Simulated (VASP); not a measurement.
OSZICAR of a VASP run on Li$_{2}$O (antifluorite):

### OSZICAR
```
       N       E                     dE             d eps       ncg     rms          rms(c)
DAV:   1     0.439508441283E+02    0.43951E+02   -0.59854E+03   400   0.128E+03
DAV:   2    -0.104256777258E+02   -0.54377E+02   -0.51291E+02   458   0.241E+02
DAV:   3    -0.159536665793E+02   -0.55280E+01   -0.55069E+01   724   0.620E+01
DAV:   4    -0.161015034349E+02   -0.14784E+00   -0.14713E+00   486   0.857E+00
DAV:   5    -0.161031977616E+02   -0.16943E-02   -0.16943E-02   592   0.852E-01    0.746E+00
DAV:   6    -0.143778587122E+02    0.17253E+01   -0.10092E+01   402   0.198E+01    0.302E+00
DAV:   7    -0.143342301770E+02    0.43629E-01   -0.28073E-01   436   0.428E+00    0.147E+00
DAV:   8    -0.143319422273E+02    0.22879E-02   -0.61915E-02   490   0.311E+00    0.365E-01
DAV:   9    -0.143307983459E+02    0.11439E-02   -0.66164E-03   532   0.768E-01    0.113E-01
DAV:  10    -0.143313562863E+02   -0.55794E-03   -0.10559E-03   436   0.262E-01    0.597E-02
DAV:  11    -0.143313306983E+02    0.25588E-04   -0.50338E-05   512   0.923E-02    0.129E-02
DAV:  12    -0.143313330280E+02   -0.23297E-05   -0.72935E-06   520   0.267E-02    0.269E-03
DAV:  13    -0.143313332332E+02   -0.20521E-06   -0.96533E-07   448   0.969E-03
   1 F= -.14331333E+02 E0= -.14331333E+02  d E =-.501232E-14
```

**Question.** Which electronic solver shows in the log?

**Answer.** It is blocked Davidson (ALGO = Normal, or the opening steps of other solvers). The INCAR had ALGO = Normal.

**Question.** Can the final energy be trusted as converged?

**Answer.** The run converged. It stopped with EDIFF = 1E-6, NELM = 100 (PBE GGA, plane waves, VASP's PBE PAW potentials (set 64)).

The compound is Li2O in the antifluorite structure. The cell was not relaxed at this level.
